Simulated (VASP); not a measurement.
Level of theory: PBE GGA, VASP's PBE PAW potentials (set 64) (plane waves; VASP).

The input files of a VASP run:

POSCAR:
```
Ge on Ti
63.1399160
  0.1267283916   0.0000000000   0.0000000000
 -0.0633641958   0.1097500035   0.0000000000
  0.0000000000   0.0000000000   0.5000000000
Ti Ge
28 24
direct
  0.2390721351   0.0482908276   0.2431931903
  0.2274596097   0.0445864849   0.3862733067
  0.1901734475   0.2384244679   0.3088409099
  0.1973133819   0.2406672807   0.4574102731
  0.3815389560   0.4759952616   0.2431824734
  0.3741526956   0.4717126198   0.3877525397
  0.3333330000   0.6666670000   0.3090567887
  0.3333330000   0.6666670000   0.4615586196
  0.5240047384   0.9055436945   0.2431824734
  0.5282873802   0.9024400758   0.3877525397
  0.4760517139   0.0945405460   0.3086512240
  0.4718143645   0.0992530320   0.4515700427
  0.6666670000   0.3333330000   0.2431637161
  0.6666670000   0.3333330000   0.3821749138
  0.6184888321   0.5239482861   0.3086512240
  0.6274386676   0.5281856355   0.4515700427
  0.8092186925   0.7609278649   0.2431931903
  0.8171268752   0.7725403903   0.3862733067
  0.7615755321   0.9517489796   0.3088409099
  0.7593327193   0.9566461013   0.4574102731
  0.9517091724   0.1907813075   0.2431931903
  0.9554135151   0.1828731248   0.3862733067
  0.9054594540   0.3815111679   0.3086512240
  0.9007469680   0.3725613324   0.4515700427
  0.0944563055   0.6184610440   0.2431824734
  0.0975599242   0.6258473044   0.3877525397
  0.0482510204   0.8098265525   0.3088409099
  0.0433538987   0.8026866181   0.4574102731
  0.3339346312   0.1597170613   0.5538513008
  0.0000000000   0.0000000000   0.5238412439
  0.1669311595   0.3318043122   0.6600264667
  0.3324831419   0.1651103763   0.6337464413
  0.0000000000   0.0000000000   0.7645803774
  0.1671134733   0.3331696685   0.7389493431
  0.3333330000   0.6666670000   0.5598014724
  0.0153579029   0.5159813952   0.5247820731
  0.1648741527   0.8330688405   0.6600264667
  0.3333330000   0.6666670000   0.6382738210
  0.9999907512   0.4996257337   0.7647326336
  0.1660571951   0.8328865267   0.7389493431
  0.8402829387   0.1742185699   0.5538513008
  0.5006234923   0.9846420971   0.5247820731
  0.6666670000   0.3333330000   0.6594236679
  0.8348896237   0.1673737657   0.6337464413
  0.4996349825   0.0000092488   0.7647326336
  0.6666670000   0.3333330000   0.7388207242
  0.8257814301   0.6660653688   0.5538513008
  0.4840186048   0.4993765077   0.5247820731
  0.6681956878   0.8351258473   0.6600264667
  0.8326262343   0.6675168581   0.6337464413
  0.5003742663   0.5003650175   0.7647326336
  0.6668303315   0.8339428049   0.7389493431
```

**INCAR**
```
ALGO  =  Normal
DIPOL  =  0.5 0.5 0.5
EDIFF  =  1E-6
ENCUT  =  350
GGA  =  PE
IDIPOL  =  3
ISMEAR  =  1
LASPH  =  T
LCHARG  =  F
LDIPOL  =  T
LMAXMIX  =  4
LORBIT  =  11
LREAL  =  Auto
LVHAR  =  T
LWAVE  =  F
NELM  =  100
NELMIN  =  4
PREC  =  Normal
SIGMA  =  0.1
SYMPREC  =  1E-4
SYSTEM  =  Ge on Ti
```

### KPOINTS
```
Regular mesh
0
Gamma
  4 4 1
0 0 0
```

POTCAR, in this order: Ti Ge (PBE.64 set). Program: vasp_std. Read from the step before: WAVECAR.

Task: What will the output report for the number of irreducible k-points (NKPTS), largest plane-wave count, number of space-group operations, FFT grid (NGX, NGY, NGZ)?

Result: 
| Item | Result |
|---|---|
| number of irreducible k-points (NKPTS) | 4 |
| largest plane-wave count | 26074 |
| number of space-group operations | 3 |
| FFT grid (NGX, NGY, NGZ) | 40 × 40 × 144 |

The cell is a stack of two materials on one in-plane lattice.
